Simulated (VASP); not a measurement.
Input of a VASP 6.6.1 run:

The input INCAR:

```
PREC     = Accurate       # precision mode
ENCUT    = 520            # plane-wave cutoff, eV
EDIFF    = 1E-7           # SCF threshold, eV
ISMEAR   = -1             # smearing method
SIGMA    = 0.0686         # smearing width, eV
LREAL    = False          # projectors in reciprocal space
LASPH    = True           # aspherical terms in the spheres
NELM     = 100            # most SCF steps
ALGO     = Fast           # electronic algorithm
ISIF     = 2              # what is computed and relaxed
LWAVE    = False          # write WAVECAR
LCHARG   = True           # write CHGCAR
GGA      = PS             # functional
LELF     = True           # ELF
LVHAR    = True         
NBANDS   = 40             # bands
```

KPOINTS

```
Automatic mesh
0
Gamma
  4 4 4
  0.5 0.5 0.5
```

The input POSCAR:

```
HgSbF6
1.0
    0.0338315700      5.9699517800      0.0854612700
    6.0630070000      0.0338315700     -0.0143513100
    3.0593675400      2.9366945300     -4.6380861900
Hg Sb F
1 1 6
Direct
    0.9963100000      0.0008240000      0.0023510000
    0.4977720000      0.4925460000      0.0063300000
    0.2382510000      0.2497370000      0.0004350000
    0.2476850000      0.7515370000      0.9997260000
    0.7652090000      0.7662860000      0.9986040000
    0.7598650000      0.2490190000      0.9932650000
    0.2175660000      0.2177830000      0.5666180000
    0.7943960000      0.7845300000      0.4316150000
```

Potentials or basis: VASP PAW PBE potentials, release 64 (Hg, Sb, F).

Run with:

```bash
$ cat potpaw_PBE.64/Hg/POTCAR potpaw_PBE.64/Sb/POTCAR potpaw_PBE.64/F/POTCAR > POTCAR
$ mpirun -np 1 vasp_std > vasp.out
```

Task: Predict the pressure.

Result: 1.5 GPa.

Task: Predict the band gap on the k mesh.

Result: None (metal or under the smearing width).

Task: Estimate the largest force.

Result: 3.972 eV/Å.

Forces on the atoms (eV/Å):
```
Hg   0.034  1.359  0.422
Sb   0.379 -0.173 -0.075
F    1.972  2.061  0.022
F   -1.837  1.826  0.036
F   -2.862 -2.753 -0.053
F    2.337 -2.336 -0.063
F   -0.028  0.062  2.852
F    0.005 -0.045 -3.141
```

Caveat: the PAW data sets were made with another functional, which shifts forces and pressure a little; an odd number of electrons without spin polarisation forces a metal; a magnetic or distorted state may lie lower. The run has no spin-orbit coupling, so splittings on Hg, Sb are missing.

Run time: the PBEsol single point behind this (8 atoms in its input) took 5 min of wall time on one MPI rank of Intel Xeon Platinum 8488C (Sapphire Rapids). The host was shared, so the time is rough.
